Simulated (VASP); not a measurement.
Data:

```
Ag
1.0
    2.93271     0.00000     0.00000
    0.00000     2.93271     0.00000
    0.00000     0.00000    31.80067
Ag
8
Direct
  0.00000   0.50000   0.27228
  0.50000   0.00000   0.33643
  0.00000   0.50000   0.40223
  0.50000   0.00000   0.46731
  0.00000   0.50000   0.53269
  0.50000   0.00000   0.59777
  0.00000   0.50000   0.66357
  0.50000   0.00000   0.72772
```

These are PBE GGA, VASP's PBE PAW potentials (set 64) (plane waves; VASP 6.6.1) values and carry that method's errors. Run with PREC = Normal, 400 eV cut-off, 9×9×1 Γ-centred mesh, first-order Methfessel-Paxton smearing of 0.10 eV, potentials Ag.

Problem. Predict the energy per atom (σ→0), band gap (on the k-mesh) with the smallest direct gap where there is one.

Solution. 
```json
{
  "band gap (on the k-mesh)": "none (metal, semimetal or under 0.01 eV)",
  "energy per atom (σ→0)": "-2.616 eV/atom"
}
```

Only differences to runs with the same potentials and settings are physical.

The cell is a thin slab with vacuum, built from Ag (fcc): (100) face.
